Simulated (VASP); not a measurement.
Consider the following.

```
BiVO4
1.0
   -2.56106     2.56106     5.79606
    2.56106    -2.56106     5.79606
    2.56106     2.56106    -5.79606
V Bi O
2 2 8
Direct
  0.49582   0.50551   0.99640
  0.25175   0.74740   0.50275
  0.00355   0.00489   0.00946
  0.75092   0.25179   0.49838
  0.16571   0.55498   0.87982
  0.31173   0.92283   0.89454
  0.67555   0.27217   0.10739
  0.02223   0.41823   0.10245
  0.58087   0.68516   0.60641
  0.44239   0.33091   0.61483
  0.07403   0.97023   0.38508
  0.72545   0.83589   0.40250
```

Level of theory: PBE GGA, VASP's PBE PAW potentials (set 64) (plane waves; VASP). Settings: 400 eV cut-off, 3×3×4 Γ-centred mesh, Gaussian smearing of 0.010 eV, potentials V_sv Bi_d O.

At this cut-off the stress carries a Pulay error, which pulls relaxed volumes low.

Q: Give the force on each atom (eV/Å).

A: 
```
atom      Fx      Fy      Fz
----  ------  ------  ------
V1     0.135   1.987  -1.011
V2     0.070  -0.874   0.592
Bi3    0.063  -0.429  -0.133
Bi4   -0.230   0.084   0.104
O5     0.108   0.196   0.176
O6    -0.385   0.017   0.148
O7     0.634  -1.083   0.696
O8     0.527   0.599   0.310
O9     0.217  -0.445  -0.348
O10   -0.149  -0.393   0.371
O11   -0.442   0.896  -0.600
O12   -0.548  -0.555  -0.304
```

Q: Give the stress tensor in GPa (positive for a compressed cell).

A: 
```
-1.67   1.17  -1.72
 1.17  -3.60   1.14
-1.72   1.14  -2.12
```
The pressure is its mean diagonal, -2.46 GPa.

The structure comes from a computed database's VBiO4 entry; how it stands against other phases isn't given here. The cell was not relaxed at this level, atoms are displaced from their ideal sites. The k-mesh is coarse (spacing up to 0.45 per Å, 2π included), so the numbers may not be converged in it. The run is not spin-polarised, so no magnetic state was tried.
